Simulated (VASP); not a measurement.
# VPbS3 (Pm-3m) in VASP: further runs

VPbS3 is run at these levels: PBEsol; tasks: single point, relaxation of cell and atoms.

Everything below comes from runs of VASP 6.6.1. Logs are shortened: lines on timing, memory, paths and dates and some standing lists are left out, and cuts for length are marked.

### Step 1. The cell of the first run

Symmetry: Pm-3m, No. 221, cubic system. Conventional cell: a = 4.602 Å, b = 4.602 Å, c = 4.602 Å, α = 90.00°, β = 90.00°, γ = 90.00°. Within 4.3 Å of Pb (site symmetry m-3m) lie 12 S at 3.25 Å and 8 V at 3.99 Å. Within 3.0 Å of V (site symmetry m-3m) lie 6 S at 2.30 Å. Within 3.0 Å of S (site symmetry 4/mmm) lie 2 V at 2.30 Å.

### Step 2. Single point, PBEsol

File INCAR:

```
SYSTEM = VPbS3
PREC = Accurate ; ENCUT = 520
EDIFF = 1E-6 ; ISMEAR = -1
SIGMA = 0.02 ; LREAL = .FALSE.
LASPH = .TRUE. ; NELM = 80
ALGO = Normal ; ISIF = 2
LWAVE = .FALSE. ; LCHARG = .TRUE.
GGA = PS ; LELF = .TRUE.
LVHAR = .TRUE. ; NBANDS = 30
```

File KPOINTS:

```
regular mesh
0
G
  4 4 4
  0 0 0
```

File POSCAR:

```
VPbS3
1.0
    4.6017801340      0.0000000000      0.0000000000
    0.0000000000      4.6017801340      0.0000000000
    0.0000000000      0.0000000000      4.6017801340
Pb V S
1 1 3
Direct
    0.0000000000      0.0000000000      0.0000000000
    0.5000000000      0.5000000000      0.5000000000
    0.5000000000      0.5000000000      0.0000000000
    0.5000000000      0.0000000000      0.5000000000
    0.0000000000      0.5000000000      0.5000000000
```

Potentials or basis: VASP PAW PBE potentials, release 64 (Pb_d, V_sv, S).

Started as:

```
cat potpaw_PBE.64/Pb_d/POTCAR potpaw_PBE.64/V_sv/POTCAR potpaw_PBE.64/S/POTCAR > POTCAR
mpirun -np 1 vasp_std > vasp.out
```

OUTCAR:

```text
SYSTEM = VPbS3
   PREC = Accurate
   ENCUT = 520
   EDIFF = 1E-6
   ISMEAR = -1
   LREAL = .FALSE.
   LASPH = .TRUE.
   NELM = 80
   ISIF = 2
   GGA = PS

 ion  position               nearest neighbor table
   1  0.000  0.000  0.000-   3 3.25   4 3.25   5 3.25   4 3.25   5 3.25   3 3.25   5 3.25   5 3.25
                             3 3.25   4 3.25   4 3.25   3 3.25
   2  0.500  0.500  0.500-   3 2.30   4 2.30   5 2.30   3 2.30   4 2.30   5 2.30
   3  0.500  0.500  0.000-   2 2.30   2 2.30   1 3.25   1 3.25   1 3.25   1 3.25
   4  0.500  0.000  0.500-   2 2.30   2 2.30   1 3.25   1 3.25   1 3.25   1 3.25
   5  0.000  0.500  0.500-   2 2.30   2 2.30   1 3.25   1 3.25   1 3.25   1 3.25

  LATTYP: Found a simple cubic cell.
 ALAT       =     4.6017801340

  Lattice vectors:

 A1 = (   4.6017801340,   0.0000000000,   0.0000000000)
 A2 = (   0.0000000000,   4.6017801340,   0.0000000000)
 A3 = (   0.0000000000,   0.0000000000,   4.6017801340)

Analysis of symmetry for initial positions (statically):
=====================================================================
 Subroutine PRICEL returns:
 Original cell was already a primitive cell.

 Routine SETGRP: Setting up the symmetry group for a
 simple cubic supercell.

 Subroutine GETGRP returns: Found 48 space group operations
 (whereof 48 operations were pure point group operations)
 out of a pool of 48 trial point group operations.

The static configuration has the point symmetry O_h .

Analysis of symmetry for dynamics (positions and initial velocities):
=====================================================================
 Subroutine PRICEL returns:
 Original cell was already a primitive cell.

 Routine SETGRP: Setting up the symmetry group for a
 simple cubic supercell.

 Subroutine GETGRP returns: Found 48 space group operations
 (whereof 48 operations were pure point group operations)
 out of a pool of 48 trial point group operations.

The dynamic configuration has the point symmetry O_h .

 Subroutine INISYM returns: Found 48 space group operations
 (whereof 48 operations are pure point group operations),
 and found     1 'primitive' translations
[... 78 lines left out ...]
   ISTART =      0    job   : 0-new  1-cont  2-samecut
   ICHARG =      2    charge: 1-file 2-atom 10-const
   ISPIN  =      1    spin polarized calculation?
   LNONCOLLINEAR =      F non collinear calculations
   LSORBIT =      F    spin-orbit coupling
   LASPH  =      T    aspherical Exc in radial PAW
   ENCUT  =  520.0 eV  38.22 Ry    6.18 a.u.   8.56  8.56  8.56*2*pi/ulx,y,z
   NELM   =     80;   NELMIN=  2; NELMDL= -5     # of ELM steps
   EDIFF  = 0.1E-05   stopping-criterion for ELM
   LREAL  =      F    real-space projection
   EDIFFG = 0.1E-04   stopping-criterion for IOM
   NSW    =      0    number of steps for IOM
   IBRION =     -1    ionic relax: 0-MD 1-quasi-New 2-CG
   NFREE  =      0    steps in history (QN), initial steepest desc. (CG)
   ISIF   =      2    stress and relaxation
   ISYM   =      2    0-nonsym 1-usesym 2-fastsym
   POTIM  = 0.5000    time-step for ionic-motion
   TEBEG  =    0.0;   TEEND  =   0.0 temperature during run
   PSTRESS=    0.0 pullay stress
   NELECT =      45.0000    total number of electrons
   NUPDOWN=      -1.0000    fix difference up-down
   EMIN   =  10.00;   EMAX   =-10.00  energy-range for DOS
   EFERMI =   0.00;   METHOD = LEGACY
   ISMEAR =    -1;   SIGMA  =   0.02  broadening in eV -4-tet -1-fermi 0-gaus
   EFERMI_NEDOS =   21; number of points for ismear=-14 and -15
   IALGO  =     38    algorithm
   IMIX   =      4    mixing-type and parameters
     AMIX     =   0.40;   BMIX     =  1.00
     AMIX_MAG =   1.60;   BMIX_MAG =  1.00
  volume/ion in A,a.u.               =      19.49       131.52
  Fermi-wavevector in a.u.,A,eV,Ry     =   1.265377  2.391215 21.785349  1.601178
  Thomas-Fermi vector in A             =   2.398633
   LORBIT       =      0    0 simple, 1 ext, 2 COOP (PROOUT), +10 PAW based schemes
   GGA     = PS    functional components
   LHFCALC =     F    Hartree Fock is set to
   AEXX    =    0.0000 exact exchange contribution
   IVDW    =     0    specifies the selected vdW correction
   LEPSILON=     F    determine dielectric tensor
   LRPA    =     F    only Hartree local field effects (RPA)
 non-spin polarized calculation
  energy-cutoff  :      520.00
  volume of cell :       97.45
 maximum number of plane-waves:      2657
 NGX is ok and might be reduce to    36
   NGX = 17   NGY = 17   NGZ = 17

 number of electron      44.9999991 magnetization

 Free energy of the ion-electron system (eV)
  ---------------------------------------------------
  ext. energy  EPLUGINS =         0.00000000
  ---------------------------------------------------
  free energy    TOTEN  =       -29.10759419 eV

  energy without entropy =      -29.09400469  energy(sigma->0) =      -29.10079944

 E-fermi :   7.0434     XC(G=0): -10.7546

 val. band max:        6.9517925787   @ k =   0.5000   0.5000   0.0000
 cond. band min:       7.0675683060   @ k =   0.2500   0.2500   0.2500
 fundamental gap:      0.1157757273
 Fermi energy:         7.0433950298

 k-point     1 :       0.0000    0.0000    0.0000
  band No.  band energies     occupation
      1     -58.0512      2.00000
      2     -32.0180      2.00000
      3     -32.0180      2.00000
      4     -32.0180      2.00000
      5     -10.4341      2.00000
      6     -10.4341      2.00000
[... 319 lines left out ...]
     29      12.0635      0.00000
     30      12.0635      0.00000

------------------------ aborting loop because EDIFF is reached ----------------------------------------

  FORCE on cell =-STRESS in cart. coord.  units (eV):
  Direction    XX          YY          ZZ          XY          YZ          ZX
  --------------------------------------------------------------------------------------
  -------------------------------------------------------------------------------------
  Total        0.0128099      0.0128099      0.0128099      0.0000000      0.0000000     -0.0000000
  in kB        0.2106093      0.2106093      0.2106093      0.0000000      0.0000000     -0.0000000
  external PRESSURE =       0.2106093 kB  Pullay stress =       0.0000000 kB

 VOLUME and BASIS-vectors are now :
 -----------------------------------------------------------------------------
  energy-cutoff  :      520.00
  volume of cell :       97.45
      direct lattice vectors                 reciprocal lattice vectors
     4.601780134  0.000000000  0.000000000     0.217307210  0.000000000  0.000000000
     0.000000000  4.601780134  0.000000000     0.000000000  0.217307210  0.000000000
     0.000000000  0.000000000  4.601780134     0.000000000  0.000000000  0.217307210

 POSITION                                       TOTAL-FORCE (eV/Angst)
 -----------------------------------------------------------------------------------
      0.00000      0.00000      0.00000         0.000000      0.000000      0.000000
      2.30089      2.30089      2.30089         0.000000      0.000000      0.000000
      2.30089      2.30089      0.00000         0.000000      0.000000      0.000000
      2.30089      0.00000      2.30089         0.000000      0.000000      0.000000
      0.00000      2.30089      2.30089         0.000000      0.000000      0.000000
 -----------------------------------------------------------------------------------
    total drift:                                0.000000      0.000000      0.000000

  FREE ENERGIE OF THE ION-ELECTRON SYSTEM (eV)
  ---------------------------------------------------
  free  energy   TOTEN  =       -29.1075941920 eV

  energy  without entropy=      -29.0940046883  energy(sigma->0) =      -29.10079944
```

stdout:

```text
POSCAR found type information on POSCAR PbV S
 POSCAR found :  3 types and       5 ions
 scaLAPACK will be used
 -----------------------------------------------------------------------------
|                                                                             |
|                                                                             |
|     You enforced a specific xc type in the INCAR file but a different       |
|     I HOPE YOU KNOW WHAT YOU ARE DOING!                                     |
|                                                                             |
 -----------------------------------------------------------------------------

 LDA part: xc-table for (Slater+PW92), standard interpolation
 POSCAR, INCAR and KPOINTS ok, starting setup
 FFT: planning ... GRIDC
 FFT: planning ... GRID_SOFT
 FFT: planning ... GRID
 WAVECAR not read
 entering main loop
```

It took 56 s on 1 thread of Intel Xeon 8259CL, shared host; peak memory 0.22 GiB.

What came out:

```yaml
Free_energy: -29.1076 eV
Pressure: 0.0 GPa
Band_gap_on_the_k_mesh: zero (an odd number of electrons rules out a gap without spin polarisation)
```

Levels at points of the mesh, in eV from the Fermi level:
```tsv
k point	band 18	band 19	band 20	band 21	band 22	band 23	band 24	band 25	band 26	band 27
(0.00, 0.00, 0.00)	-1.78	-1.78	-1.23	-1.23	-1.23	-1.15	-1.15	-1.15	0.22	0.22
(0.50, 0.00, 0.00)	-4.03	-2.40	-1.46	-1.20	-1.05	-1.05	0.25	0.36	0.53	0.53
(0.50, 0.50, 0.00)	-3.55	-3.53	-3.53	-3.42	-0.09	0.70	0.83	0.83	0.95	1.01
(0.50, 0.50, 0.50)	-4.52	-4.52	-0.10	-0.10	-0.10	0.30	0.30	0.30	4.89	4.89
```

Caveat: the PAW data sets were made with another functional, which shifts forces and pressure a little; spin-orbit coupling is left out, which moves the levels of the heavy elements; an odd number of electrons without spin polarisation forces a metal; a magnetic or distorted state may lie lower; the run has no spin polarisation.

### Step 3. Relaxation of cell and atoms, PBEsol

This run uses another cell than the first one, of 23.97 Å³/atom.

File INCAR:

```
SYSTEM = VPbS3
ALGO = Normal
EDIFF = 1E-6
EDIFFG = -0.01
ENCUT = 600
GGA = PS
IBRION = 2
ISIF = 3
ISMEAR = -1
LASPH = .TRUE.
LCHARG = .FALSE.
LREAL = .FALSE.
LWAVE = .FALSE.
NELM = 100
NSW = 100
PREC = Accurate
SIGMA = 0.02
```

File KPOINTS:

```
k-points
0
G
  4 4 4
  0 0 0
```

Changes to POSCAR since step 2:

```diff
@@ -2,5 +2,5 @@
 1.0
-    4.6017801340      0.0000000000      0.0000000000
-    0.0000000000      4.6017801340      0.0000000000
-    0.0000000000      0.0000000000      4.6017801340
+    4.9302000000      0.0000000000      0.0000000000
+    0.0000000000      4.9302000000      0.0000000000
+    0.0000000000      0.0000000000      4.9302000000
 Pb V S
```

Potentials or basis: VASP PAW PBE potentials, release 64 (Pb_d, V_sv, S).

Started as:

```
cat potpaw_PBE.64/Pb_d/POTCAR potpaw_PBE.64/V_sv/POTCAR potpaw_PBE.64/S/POTCAR > POTCAR
mpirun -np 1 vasp_std > vasp.out
```

OUTCAR:

```text
SYSTEM = VPbS3
   EDIFF = 1E-6
   EDIFFG = -0.01
   ENCUT = 600
   GGA = PS
   IBRION = 2
   ISIF = 3
   ISMEAR = -1
   LASPH = .TRUE.
   LREAL = .FALSE.
   NELM = 100
   NSW = 100
   PREC = Accurate

 ion  position               nearest neighbor table
   1  0.000  0.000  0.000-
   2  0.500  0.500  0.500-   3 2.47   4 2.47   5 2.47   3 2.47   4 2.47   5 2.47
   3  0.500  0.500  0.000-   2 2.47   2 2.47
   4  0.500  0.000  0.500-   2 2.47   2 2.47
   5  0.000  0.500  0.500-   2 2.47   2 2.47

  LATTYP: Found a simple cubic cell.
 ALAT       =     4.9302000000

  Lattice vectors:

 A1 = (   4.9302000000,   0.0000000000,   0.0000000000)
 A2 = (   0.0000000000,   4.9302000000,   0.0000000000)
 A3 = (   0.0000000000,   0.0000000000,   4.9302000000)

Analysis of symmetry for initial positions (statically):
=====================================================================
 Subroutine PRICEL returns:
 Original cell was already a primitive cell.

 Routine SETGRP: Setting up the symmetry group for a
 simple cubic supercell.

 Subroutine GETGRP returns: Found 48 space group operations
 (whereof 48 operations were pure point group operations)
 out of a pool of 48 trial point group operations.

The static configuration has the point symmetry O_h .

Analysis of symmetry for dynamics (positions and initial velocities):
[... 135 lines left out ...]
  energy-cutoff  :      600.00
  volume of cell :      119.84
 maximum number of plane-waves:      4032
 NGX is ok and might be reduce to    40
   NGX = 19   NGY = 19   NGZ = 19

--------------------------------------- Ionic step        1  -------------------------------------------

 number of electron      45.0000003 magnetization

 Free energy of the ion-electron system (eV)
  ---------------------------------------------------
  ext. energy  EPLUGINS =         0.00000000
  ---------------------------------------------------
  free energy    TOTEN  =       -28.07856567 eV

  energy without entropy =      -28.06452584  energy(sigma->0) =      -28.07154576

 E-fermi :   4.7096     XC(G=0):  -9.7828

 val. band max:        4.5897608514   @ k =   0.5000   0.5000   0.5000
 cond. band min:       4.7317063514   @ k =   0.2500   0.2500   0.0000
 fundamental gap:      0.1419455000
 Fermi energy:         4.7095738251

 k-point     1 :       0.0000    0.0000    0.0000
  band No.  band energies     occupation
      1     -60.5211      2.00000
      2     -34.4252      2.00000
      3     -34.4252      2.00000
      4     -34.4252      2.00000
      5     -12.9221      2.00000
      6     -12.9221      2.00000
[... 366 lines left out ...]
--------------------------------------- Ionic step        3  -------------------------------------------

 number of electron      45.0000014 magnetization

 Free energy of the ion-electron system (eV)
  ---------------------------------------------------
  ext. energy  EPLUGINS =         0.00000000
  ---------------------------------------------------
  free energy    TOTEN  =       -29.11211560 eV

  energy without entropy =      -29.09852733  energy(sigma->0) =      -29.10532147

 E-fermi :   7.0399     XC(G=0): -10.7533

 val. band max:        6.9479872808   @ k =   0.5000   0.5000   0.0000
 cond. band min:       7.0640763274   @ k =   0.2500   0.2500   0.2500
 fundamental gap:      0.1160890466
 Fermi energy:         7.0398871228

 k-point     1 :       0.0000    0.0000    0.0000
  band No.  band energies     occupation
      1     -58.0545      2.00000
      2     -32.0220      2.00000
      3     -32.0220      2.00000
      4     -32.0220      2.00000
      5     -10.4376      2.00000
      6     -10.4376      2.00000
[... 321 lines left out ...]
  FREE ENERGIE OF THE ION-ELECTRON SYSTEM (eV)
  ---------------------------------------------------
  free  energy   TOTEN  =       -29.1121156011 eV

  energy  without entropy=      -29.0985273322  energy(sigma->0) =      -29.10532147

 reached required accuracy - stopping structural energy minimisation
```

It took 4.4 min on 1 thread of Intel Xeon 8259CL, shared host; peak memory 0.28 GiB.

Results:

```
Free energy                           : -29.1121 eV
Relaxed volume                        : 19.50 Å³/atom
Relaxed cell                          : a = 4.602 Å, b = 4.602 Å, c = 4.602 Å, α = 90.00°, β = 90.00°, γ = 90.00°
Space group after relaxing (to 0.1 Å) : Pm-3m (No. 221)
Energy gained by relaxing             : 206.7 meV/atom
Ionic steps                           : 3
Pressure after relaxing               : 0.0 GPa
Band gap on the k mesh                : zero (an odd number of electrons rules out a gap without spin polarisation)
```

The path:
```csv
step,energy change (eV),largest force (eV/Å),pressure (GPa),volume (Å³)
1,0.0000,0.0000,-12.28,119.84
2,-0.8777,0.0000,7.82,90.73
3,-1.0335,0.0000,0.02,97.48
```

Final structure:
```
Pb V S
1.0
     4.60220    0.00000    0.00000
     0.00000    4.60220    0.00000
     0.00000    0.00000    4.60220
Pb V S
1 1 3
Cartesian
  0.0000 0.0000 0.0000
  2.3011 2.3011 2.3011
  2.3011 2.3011 0.0000
  2.3011 0.0000 2.3011
  0.0000 2.3011 2.3011
```

Levels at points of the mesh, in eV from the Fermi level:
| k point | band 18 | band 19 | band 20 | band 21 | band 22 | band 23 | band 24 | band 25 | band 26 | band 27 |
| --- | --- | --- | --- | --- | --- | --- | --- | --- | --- | --- |
| (0.00, 0.00, 0.00) | -1.78 | -1.78 | -1.23 | -1.23 | -1.23 | -1.15 | -1.15 | -1.15 | 0.22 | 0.22 |
| (0.50, 0.00, 0.00) | -4.03 | -2.40 | -1.46 | -1.20 | -1.05 | -1.05 | 0.25 | 0.36 | 0.53 | 0.53 |
| (0.50, 0.50, 0.00) | -3.55 | -3.53 | -3.53 | -3.42 | -0.09 | 0.70 | 0.83 | 0.83 | 0.95 | 1.01 |
| (0.50, 0.50, 0.50) | -4.51 | -4.51 | -0.10 | -0.10 | -0.10 | 0.30 | 0.30 | 0.30 | 4.89 | 4.89 |

Caveat: the volume moved by over 15 % at a fixed basis, so the end points are rough; the PAW data sets were made with another functional, which shifts forces and pressure a little; spin-orbit coupling is left out, which moves the levels of the heavy elements; an odd number of electrons without spin polarisation forces a metal; a magnetic or distorted state may lie lower; the run has no spin polarisation. With open d or f shells a metallic result of PBEsol can be an artefact of self-interaction; +U or a hybrid may open a gap.

The gap in the log of VASP goes by the Fermi energy; the results here count the filled bands.